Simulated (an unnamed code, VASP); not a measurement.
## Si2H3C2 (armchair SiC ribbon N=4 H/H2 edges) in two plane-wave programs

Aim: how closely do two programs agree when they are given the same cell, functional and k mesh? Of the first pair: The structure shown is the start of the unnamed-code relaxation below; VASP solves that cell, so the two are compared at the walk's first step.

Calculated with the unnamed code; plane waves, with VASP 6.6.1 beside it; PBE.

**1. Set-up**

The cell holds 14 atoms: 4 Si, 4 C and 6 H. Cell: a = 13.634 Å, b = 9.320 Å, c = 5.370 Å, α = 90.0°, β = 90.0°, γ = 90.0°. Vacuum lies along a and b. The structure's axis is c.

**2. The unnamed code: relaxation, PBE**

The unnamed code runs on its default PAW (the set named soft_2) files.

The two programs are compared at the cell with which this relaxation starts, whose forces are those of its first step.

Input file input.yaml:

```yaml
crystal:
  lattice:
    - [13.634, 0.0, 0.0]
    - [0.0, 9.32, 0.0]
    - [0.0, 0.0, 5.37]
  atoms:
    - { symbol: Si, position: [0.34690891, 0.5, 0.0], spin: 0.5 }
    - { symbol: Si, position: [0.574308862, 0.5, 0.0] }
    - { symbol: C, position: [0.34690891, 0.5, 0.333333333], spin: 0.5 }
    - { symbol: C, position: [0.574308862, 0.5, 0.333333333] }
    - { symbol: H, position: [0.743270837, 0.624463519, 0.418994413] }
    - { symbol: H, position: [0.743270837, 0.375536481, 0.418994413] }
    - { symbol: H, position: [0.278943002, 0.5, 0.432960894] }
    - { symbol: Si, position: [0.460608886, 0.5, 0.5] }
    - { symbol: Si, position: [0.688008838, 0.5, 0.5], spin: -0.5 }
    - { symbol: C, position: [0.460608886, 0.5, 0.833333333] }
    - { symbol: C, position: [0.688008838, 0.5, 0.833333333], spin: -0.5 }
    - { symbol: H, position: [0.256711163, 0.5, 0.867783985] }
    - { symbol: H, position: [0.729931734, 0.594420601, 0.894785847] }
    - { symbol: H, position: [0.729931734, 0.405579399, 0.894785847] }
magnetization:
  spin_polarized: true
kpoints:
  mp_grid: { grid: [1, 1, 15] }
scf:
  occupations: { method: fermi_dirac, width: 0.05 }
hamiltonian:
  xc: pbe
relax:
  cell: { fix: [a, b, alpha, beta, gamma] }
  max_steps: 60
```

Launch:

```
$ dft run input.yaml --threads 8 --pin off --max-ram 16384MiB --backend cpu --events-out ev --progress --plain --runs-dir out
```

Numbers of over 12 decimals in the logs are rounded to 6 here.

The log of the run:

```text
Engine: dft, aarch64-unknown-linux-gnu
Pseudopotentials: kind: paw
Pseudopotential: Si, paw, valence charge 4, recommended cutoff 420 eV (normal), Si.paw
Pseudopotential: C, paw, valence charge 4, recommended cutoff 420 eV (normal), C.paw
Pseudopotential: H, paw, valence charge 1, recommended cutoff 420 eV (normal), H.paw
Functional definition: PBE
  parameter kappa = 0.804
  parameter beta = 0.066725
  exchange = pbe_x(kappa = kappa, mu = beta*pi^2/3)
  correlation = pbe_c(beta = beta)
Crystal: 14 atoms, lattice volume = 682.360 Å³
Basis set: ecut = 420 eV, 13275 PW (Γ), exchange–correlation on 192×128×72 points (8 copies of the dense FFT grid, shifted against one another)
Bands: 34, of which v1, the nominal top of the filled ones, is band 19 counted from 1 (18 counted from 0)
Symmetry: 2 space group operations
Space group: Pm (ITA 6), of the structure as read, at distance tolerance 8.8e-5 Å
Magnetic group: BNS 6.18 (UNI 25), of the structure as read, at distance tolerance 8.8e-5 Å
k-points: 8 of 15 (time reversal used)
Non-local potential: Si, projectors of the file, l = 0: 2, l = 1: 2, l = 2: 2
Non-local potential: C, projectors of the file, l = 0: 2, l = 1: 2, l = 2: 1
Non-local potential: H, projectors of the file, l = 0: 2, l = 1: 1
PAW form: soft (Blöchl's): semilocal exchange-correlation on the pseudo side does not see the compensation charge
PAW one-centre angular grid: Si, 110 points (default); XC on 64 Gauss nodes
PAW one-centre angular grid: C, 110 points (default); XC on 64 Gauss nodes
PAW one-centre angular grid: H, 110 points (default); XC on 64 Gauss nodes
Initial density: superposition of atomic densities (neutral atoms: chi_scale 0, normalization atom)
Starting moments: Σ|m| = 2 μB on 4 of 14 sites
Starting magnetic order: compensated ferrimagnet; no operation exchanges its spin sublattices
Initial wavefunctions: pseudopotential atomic-orbital guess
Functional: x = pbe(κ = 0.804, μ = 0.219515), c = pbe(β = 0.066725)
SCF iter   1: F=—  HF=-3652.636276 eV  |F-HF|=—  |Δ(HF+E_count)|=         —  Δρ=3.43e-2 (↑3.43e-2 ↓3.42e-2)  dr2=4.30e1  dr2_m=1.98e-1  M=0.000 μB ∫|m|=0.289 μB  β_m=0.30  ethr=3.10e-3  ⟨swp⟩=9.1  Hψ=3560  notcnv=0  defer=36
preconditioner: auto → Resta (q_TF=auto, 1.686 Å⁻¹)  ε∞=1.5  [insulator: Δε(μ)=4.475 eV  Ē_g=12.523 eV  σ=0.050 eV  W_gap=1.00  n_scr=60 (ndim 8)  ℏωp=8.6 eV  f_vac=0.606  D(μ)=0.00/eV (n_scr^D=0)  ε∞_Penn≈1.5  vacuum switching on, ρ_ref=1.1e-2 e/Å³]
spin=Collinear: Resta preconditioning applied to the charge; magnetization (m = ρ↑ − ρ↓) channel mixes plain (no charge-response kernel on spin).
SCF iter   2: F=—  HF=-3641.682901 eV  |F-HF|=—  |Δ(HF+E_count)|=    1.10e1  Δρ=1.54e-2 (↑1.54e-2 ↓1.48e-2)  dr2=6.23e0  dr2_m=1.01e-1  M=0.000 μB ∫|m|=0.248 μB  β_m=0.30  ethr=3.10e-3  ⟨swp⟩=4.8  Hψ=1448  notcnv=0  defer=148
SCF iter   3: F=—  HF=-3640.079115 eV  |F-HF|=—  |Δ(HF+E_count)|=    1.60e0  Δρ=8.27e-3 (↑8.27e-3 ↓7.95e-3)  dr2=1.07e0  dr2_m=5.38e-2  M=0.000 μB ∫|m|=0.203 μB  β_m=0.30  ethr=3.10e-3  ⟨swp⟩=3.9  Hψ=1017  notcnv=0  defer=142
SCF iter   4: F=—  HF=-3639.802260 eV  |F-HF|=—  |Δ(HF+E_count)|=   2.77e-1  Δρ=2.95e-3 (↑2.26e-3 ↓2.95e-3)  dr2=6.10e-2  dr2_m=2.85e-2  M=0.000 μB ∫|m|=0.159 μB  β_m=0.30  ethr=2.83e-3  ⟨swp⟩=4.1  Hψ=981  notcnv=0  defer=130
SCF iter   5: F=—  HF=-3639.810310 eV  |F-HF|=—  |Δ(HF+E_count)|=   8.05e-3  Δρ=1.77e-3 (↑1.77e-3 ↓1.69e-3)  dr2=8.65e-3  dr2_m=1.55e-2  M=0.000 μB ∫|m|=0.127 μB  β_m=0.30  ethr=1.60e-4  ⟨swp⟩=3.3  Hψ=914  notcnv=0  defer=130
SCF iter   6: F=—  HF=-3639.818711 eV  |F-HF|=—  |Δ(HF+E_count)|=   8.40e-3  Δρ=1.23e-3 (↑1.22e-3 ↓1.23e-3)  dr2=2.45e-3  dr2_m=8.59e-3  M=0.000 μB ∫|m|=0.100 μB  β_m=0.30  ethr=2.28e-5  ⟨swp⟩=2.3  Hψ=718  notcnv=0  defer=130
SCF iter   7: F=—  HF=-3639.823742 eV  |F-HF|=—  |Δ(HF+E_count)|=   5.03e-3  Δρ=8.96e-4 (↑8.96e-4 ↓8.67e-4)  dr2=1.76e-4  dr2_m=4.81e-3  M=0.000 μB ∫|m|=0.079 μB  β_m=0.30  ethr=6.44e-6  ⟨swp⟩=2.2  Hψ=704  notcnv=0  defer=130
Mixer restart at iter 7: flushing history
spin-set hold released at iteration 7 (site moments contracting): the magnetisation degrees of freedom join the quasi-Newton model from the next iteration; the mixer history was flushed
SCF iter   8: F=—  HF=-3639.826207 eV  |F-HF|=—  |Δ(HF+E_count)|=   2.47e-3  Δρ=6.66e-4 (↑6.66e-4 ↓6.59e-4)  dr2=6.46e-5  dr2_m=2.72e-3  M=0.000 μB ∫|m|=0.062 μB  β_m=0.65  ethr=4.63e-7  ⟨swp⟩=2.0  Hψ=718  notcnv=0  defer=130
SCF iter   9: F=—  HF=-3639.829597 eV  |F-HF|=—  |Δ(HF+E_count)|=   3.39e-3  Δρ=1.06e-4 (↑1.06e-4 ↓6.72e-5)  dr2=1.76e-4  dr2_m=2.59e-5  M=0.000 μB ∫|m|=0.009 μB  β_m=0.56  ethr=1.70e-7  ⟨swp⟩=3.5  Hψ=1209  notcnv=0  defer=130
[...]
spin=Collinear: Resta preconditioning applied to the charge; magnetization (m = ρ↑ − ρ↓) channel mixes plain (no charge-response kernel on spin).
[...]
SCF iter   3: F=—  HF=-3640.255767 eV  |F-HF|=—  |Δ(HF+E_count)|=   1.65e-5  Δρ=2.94e-6 (↑2.92e-6 ↓2.94e-6)  dr2=2.80e-7  dr2_m=1.46e-9  M=0.000 μB ∫|m|=0.000 μB  β_m=0.50  ethr=8.42e-9  ⟨swp⟩=2.6  Hψ=869  notcnv=0
[...]
preconditioner: auto → Resta (q_TF=auto, 1.684 Å⁻¹)  ε∞=1.7  [insulator: Δε(μ)=2.448 eV  Ē_g=10.646 eV  σ=0.050 eV  W_gap=1.00  n_scr=60 (ndim 8)  ℏωp=8.7 eV  f_vac=0.666  D(μ)=0.00/eV (n_scr^D=0)  ε∞_Penn≈1.7  vacuum switching on, ρ_ref=8.2e-3 e/Å³]
spin=Collinear: Resta preconditioning applied to the charge; magnetization (m = ρ↑ − ρ↓) channel mixes plain (no charge-response kernel on spin).
SCF iter   2: F=—  HF=-3640.255767 eV  |F-HF|=—  |Δ(HF+E_count)|=   1.72e-5  Δρ=1.45e-7 (↑1.41e-7 ↓1.45e-7)  dr2=5.94e-10  dr2_m=8.22e-12  M=0.000 μB ∫|m|=0.000 μB  β_m=0.26  ethr=5.89e-12  ⟨swp⟩=4.4  Hψ=1410  notcnv=0
SCF iter   3: F=—  HF=-3640.255767 eV  |F-HF|=—  |Δ(HF+E_count)|=  7.59e-11  Δρ=1.02e-7 (↑9.76e-8 ↓1.02e-7)  dr2=2.26e-10  dr2_m=6.21e-12  M=0.000 μB ∫|m|=0.000 μB  β_m=0.46  ethr=1.56e-12  ⟨swp⟩=1.0  Hψ=544  notcnv=0
SCF iter   4: F=-3640.255767 eV  HF=-3640.255767 eV  |F-HF|=1.00e-11  |Δ(HF+E_count)|=  5.91e-12  Δρ=5.71e-8 (↑5.41e-8 ↓5.71e-8)  dr2=5.55e-11  dr2_m=2.28e-12  M=0.000 μB ∫|m|=0.000 μB  ethr=1.00e-12  ⟨swp⟩=4.0  Hψ=1460  notcnv=0
the starting moments were not kept: the SCF closed with an absolute magnetisation of 2.1e-6 μB, where they sum to 2 μB in size (4 sites). That is at most 0.1 of that sum. Measured as dr2_m measures the in/out step, that magnetisation stands 2.4e-13 eV from none, at or under the dr2_threshold of 1.4e-10 eV: it is no larger than a step whose dr2_m would equal this threshold.
SCF 8 converged in 4 iterations: F = -3640.255767 eV  dr2 = 5.55e-11
relax step   8: F+E_penalty+E_count = -3640.25576738 eV  Δ(F+E_penalty+E_count) = -3.547e-11 eV  max|allowed force component| = 4.497e-3 eV/Å  Δτ_max = 0.0000 Å  P = +0.005 GPa  Ω = 686.825 Å³  fix = [a, b, alpha, beta, gamma]  reactions: a -0.002, b +0.010 GPa; beta +0.000 GPa/rad  stress off target by 7.71e-3 GPa on what of the cell is left free  SCF on the basis re-selected at this cell (its energy is not comparable with the rows above)  (4 SCF iters)
basis re-selected at this cell: Δ(F+E_penalty+E_count) = -3.547e-11 eV, ΔP = +0.000 GPa vs the last step (what re-selecting the basis moved, of the pressure what is left beyond the Pulay correction that the steps carried, after the strain that the cell walked since its last selection, with what the two solves' SCF thresholds leave and, on support functions, any second-order correction that the steps lacked; it is no  [...]
SCF converged after 4 iterations
Magnetization: 0.0000 μB (19.0000 up, 19.0000 down)
Absolute magnetization: 0.0000 μB (∫|ρ↑−ρ↓|, with the PAW one-centre terms)
Spin contamination: 0.0000 ħ² per cell (⟨S²⟩ above its minimum at these occupations)
Per-site moments (μB) at R_I (Å): [(-1.6500060863914113e-8, 0.615095), (-1.2976271407767478e-8, 0.728325), (1.7436516822341636e-8, 0.450083), (7.713369784996291e-8, 0.728325), (-1.840071446310521e-8, 0.619591), (-1.840071446196341e-8, 0.619591), (-1.8251573210579363e-9, 0.450083), (-1.4505099838711813e-8, 0.733935), (-9.22912464895076e-9, 0.619591), (2.3729013672746586e-8, 0.734077), (2.5627973925982133e-8, 0.454842), (5.94834535275283e-8, 0.615095), (1.0495625238511453e-8, 0.454842), (1.0495625239193247e-8, 0.454842)]
Free energy (F): -3640.255767 eV
Harris-Foulkes:  -3640.255767 eV  (|F-HF|=1.00e-11)
Internal energy: -3640.255767 eV  (E = F + TS)
E sigma→0 (E₀):  -3640.255767 eV
Fermi energy:    -1.901440 eV
--- Per-component energies (eV) ---
  E_band       = -328.252249
  E_kinetic    = 606.529425
  E_local      = -4502.498184  (includes V_loc(G=0)·N_el)
  E_nonlocal   = 220.767047
  E_hartree    = 1940.564089
  E_xc         = -466.317597
  E_vxc        = -493.302169  (∫ρ·V_xc dr)
  E_paw        = -2451.680082  (= ΣΔE_a)
  E_vpaw       = -40.868746  (= ΣTr[D̂ρ^β])
  E_aug_tail   = -0.007745  (compensation charges beyond the density's cutoff)
  E_ewald      = 1012.387279
  E_smearing   = -0.000000  (= −TS)
  E_closure    = 0.000000  (closes the sum)
  Σ components = -3640.255767   (vs F -3640.255767, Δ=0.00e0)
--- Forces (eV/Å), atoms counted from 1 ---
  atom   1  Si    -0.00036929     0.00000000    -0.00115344
  atom   2  Si     0.00214967     0.00000000    -0.00131532
  atom   3  C      0.00097957    -0.00000000     0.00449672
  atom   4  C      0.00013039    -0.00000000     0.00090364
  atom   5  H      0.00000937     0.00039603     0.00010398
  atom   6  H      0.00000937    -0.00039603     0.00010398
  atom   7  H     -0.00113671     0.00000000    -0.00188569
  atom   8  Si    -0.00132500     0.00000000    -0.00087225
  atom   9  Si    -0.00028078     0.00000000    -0.00039722
  atom  10  C      0.00096885     0.00000000    -0.00001887
  atom  11  C     -0.00247177    -0.00000000     0.00030902
  atom  12  H      0.00026875     0.00000000    -0.00017876
  atom  13  H      0.00053540     0.00015509    -0.00004816
  atom  14  H      0.00053540    -0.00015509    -0.00004816
  max |Σ_I F_I| component: 3.23e-6 eV/Å
--- Stress (GPa, compression-positive) ---
       -0.001751       0.000000      -0.000089
        0.000000       0.010073      -0.000000
       -0.000088      -0.000000       0.007705
  P = ⅓ Tr σ = 0.0053 GPa (0.053 kbar)
--- Relaxed structure (6 steps of the walk, 6 accepted, 2 SCFs on fresh bases) ---
  F+E_penalty+E_count = -3640.25576738 eV   max|allowed force component| = 4.497e-3 eV/Å   (the final SCF, on the basis selected at the relaxed cell)
  cell:  # Å, volume = 686.8247 Å³
    - [13.634, 0, 0]
    - [0, 9.32, 0]
    - [0, 0, 5.405137]
  atoms:
    - { symbol: Si, position: [0.347483, 0.5, 0.007301] }
    - { symbol: Si, position: [0.568610, 0.5, 0.00596195] }
    - { symbol: C, position: [0.346096, 0.5, 0.330326] }
    - { symbol: C, position: [0.571562, 0.5, 0.332536] }
    - { symbol: H, position: [0.751883, 0.628312, 0.410656] }
    - { symbol: H, position: [0.751883, 0.371688, 0.410656] }
    - { symbol: H, position: [0.275845, 0.5, 0.427017] }
    - { symbol: Si, position: [0.458485, 0.5, 0.497624] }
    - { symbol: Si, position: [0.692447, 0.5, 0.486790] }
    - { symbol: C, position: [0.457796, 0.5, 0.831314] }
    - { symbol: C, position: [0.688200, 0.5, 0.838394] }
    - { symbol: H, position: [0.252276, 0.5, 0.871525] }
    - { symbol: H, position: [0.729582, 0.593839, 0.905769] }
    - { symbol: H, position: [0.729582, 0.406161, 0.905769] }
```

Elapsed: 42 s, on 8 threads of Arm Neoverse V2, shared host.

The column dr2 measures how far the density is from self-consistency, as an energy; F and HF (Harris–Foulkes) agree once it is small.

[end of part 1 of 2]

[Lines on the potential files, build, host, timing and source positions are cut from VASP's logs without a mark.]

[Logs are printed without paths, hosts, clocks, repeated set-up lines and the standing remarks that a program may print on its own settings, such as how far it seeks lower states.]

[Hosts, paths, dates, database ids (printed as entryN), source tags and the programs' standing remarks are cut or masked in the printed files.]

[VASP runs that did not converge can be left out without a line of their own.]
